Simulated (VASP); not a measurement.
These are r2SCAN meta-GGA, VASP's PBE PAW potentials (set 64) (plane waves; VASP) values and carry that method's errors.

VASP ran on this input.

POSCAR:
```
MgSe
1.0
  0.0000000000   2.7324062392   2.7324062392
  2.7324062392   0.0000000000   2.7324062392
  2.7324062392   2.7324062392   0.0000000000
Mg Se
1 1
Cart
  2.7324062392   2.7324062392   0.0000000000
  2.7324062392   2.7324062392   2.7324062392
```

KPOINTS:
```
Automatic mesh
0
Gamma
8 8 8
0 0 0
```

**INCAR**
```
SYSTEM = MgSe
PREC = Accurate
ENCUT = 400
EDIFF = 1E-8
NELM = 100
ALGO = Normal
LREAL = .FALSE.
LASPH = .TRUE.
ISMEAR = 0
SIGMA = 0.05
METAGGA = R2SCAN
LMIXTAU = .TRUE.
LMAXMIX = 4
LWAVE = .FALSE.
LCHARG = .FALSE.
IBRION = 1
ISIF = 2
NSW = 30
EDIFFG = -0.001
```

POTCAR, in this order: Mg Se (PBE.64 set). Program: vasp_std.

What VASP printed:

File OSZICAR:
```
       N       E                     dE             d eps       ncg     rms          rms(c)
DAV:   1     0.470616035667E+01    0.47062E+01   -0.32248E+03   496   0.653E+02
DAV:   2    -0.219893504321E+02   -0.26696E+02   -0.25141E+02   640   0.948E+01
DAV:   3    -0.227229940820E+02   -0.73364E+00   -0.73364E+00   536   0.221E+01
DAV:   4    -0.227250862890E+02   -0.20922E-02   -0.20922E-02   736   0.139E+00
DAV:   5    -0.227250895484E+02   -0.32594E-05   -0.32595E-05   544   0.363E-02    0.340E+00
DAV:   6    -0.213437818012E+02    0.13813E+01   -0.10008E+00   552   0.679E+00    0.254E+00
DAV:   7    -0.211594231292E+02    0.18436E+00   -0.43875E-01   464   0.356E+00    0.776E-01
DAV:   8    -0.213288669277E+02   -0.16944E+00   -0.24379E-01   536   0.398E+00    0.653E-01
DAV:   9    -0.213142222333E+02    0.14645E-01   -0.52211E-02   488   0.209E+00    0.162E-01
DAV:  10    -0.213139032106E+02    0.31902E-03   -0.19129E-04   680   0.143E-01    0.167E-01
DAV:  11    -0.213716172316E+02   -0.57714E-01   -0.19877E-02   496   0.128E+00    0.143E-01
DAV:  12    -0.213768469269E+02   -0.52297E-02   -0.47390E-03   576   0.842E-01    0.131E-01
DAV:  13    -0.213780187444E+02   -0.11718E-02   -0.89605E-04   464   0.230E-01    0.174E-01
DAV:  14    -0.213779884524E+02    0.30292E-04   -0.42347E-04   472   0.167E-01    0.179E-01
DAV:  15    -0.213780363356E+02   -0.47883E-04   -0.25187E-05   528   0.552E-02    0.174E-01
DAV:  16    -0.213780332255E+02    0.31101E-05   -0.70425E-07   656   0.119E-02    0.169E-01
DAV:  17    -0.213780554530E+02   -0.22227E-04   -0.81083E-06   464   0.388E-02    0.152E-01
DAV:  18    -0.213780554194E+02    0.33665E-07   -0.15435E-06   480   0.159E-02    0.147E-01
DAV:  19    -0.213780781259E+02   -0.22707E-04   -0.62790E-06   480   0.313E-02    0.117E-01
DAV:  20    -0.213780816934E+02   -0.35675E-05   -0.20208E-05   504   0.510E-02    0.748E-02
DAV:  21    -0.213780969315E+02   -0.15238E-04   -0.12752E-05   480   0.363E-02    0.425E-02
DAV:  22    -0.213780955347E+02    0.13968E-05   -0.45199E-06   488   0.215E-02    0.282E-02
DAV:  23    -0.213780983735E+02   -0.28388E-05   -0.83143E-06   480   0.254E-02    0.102E-02
DAV:  24    -0.213780949354E+02    0.34381E-05   -0.88896E-07   504   0.102E-02    0.453E-03
DAV:  25    -0.213780961202E+02   -0.11848E-05   -0.10778E-07   528   0.355E-03    0.255E-03
DAV:  26    -0.213780943566E+02    0.17636E-05   -0.30031E-08   480   0.225E-03    0.211E-04
DAV:  27    -0.213780953812E+02   -0.10247E-05   -0.18500E-08   472   0.182E-03    0.127E-04
DAV:  28    -0.213780950502E+02    0.33101E-06   -0.24727E-09   256   0.514E-04    0.449E-05
DAV:  29    -0.213780952104E+02   -0.16016E-06   -0.37939E-10   256   0.220E-04    0.449E-05
DAV:  30    -0.213780951815E+02    0.28946E-07   -0.13274E-10   256   0.133E-04    0.150E-05
DAV:  31    -0.213780952112E+02   -0.29781E-07   -0.13033E-11   256   0.383E-05    0.225E-06
DAV:  32    -0.213780951930E+02    0.18203E-07   -0.71858E-12   256   0.274E-05    0.133E-06
DAV:  33    -0.213780951959E+02   -0.28895E-08   -0.17278E-12   248   0.108E-05
   1 F= -.21378095E+02 E0= -.21378095E+02  d E =-.213781E+02
```

OUTCAR:
```
------------------------ aborting loop because EDIFF is reached ----------------------------------------
  FORCE on cell =-STRESS in cart. coord.  units (eV):
  Direction    XX          YY          ZZ          XY          YZ          ZX
  --------------------------------------------------------------------------------------
  Total       -0.0134413     -0.0134413     -0.0134413      0.0000000      0.0000000     -0.0000000
  in kB       -0.5278213     -0.5278213     -0.5278213      0.0000000      0.0000000     -0.0000000
  external PRESSURE =      -0.5278213 kB  Pullay stress =       0.0000000 kB
  volume of cell :       40.80
      direct lattice vectors                 reciprocal lattice vectors
     0.000000000  2.732406239  2.732406239    -0.182988896  0.182988896  0.182988896
     2.732406239  0.000000000  2.732406239     0.182988896 -0.182988896  0.182988896
     2.732406239  2.732406239  0.000000000     0.182988896  0.182988896 -0.182988896
 POSITION                                       TOTAL-FORCE (eV/Angst)
 -----------------------------------------------------------------------------------
      0.00000      0.00000      0.00000         0.000000      0.000000     -0.000000
      2.73241      2.73241      2.73241        -0.000000     -0.000000      0.000000
 -----------------------------------------------------------------------------------
    total drift:                                0.000000      0.000000      0.000000
  FREE ENERGIE OF THE ION-ELECTRON SYSTEM (eV)
  ---------------------------------------------------
  free  energy   TOTEN  =       -21.3780951959 eV

  energy  without entropy=      -21.3780951959  energy(sigma->0) =      -21.37809520

 reached required accuracy - stopping structural energy minimisation
```
(Selected blocks of OUTCAR.)

The compound is MgSe in the rock salt structure. It was relaxed first. The start is the result of an earlier pass.
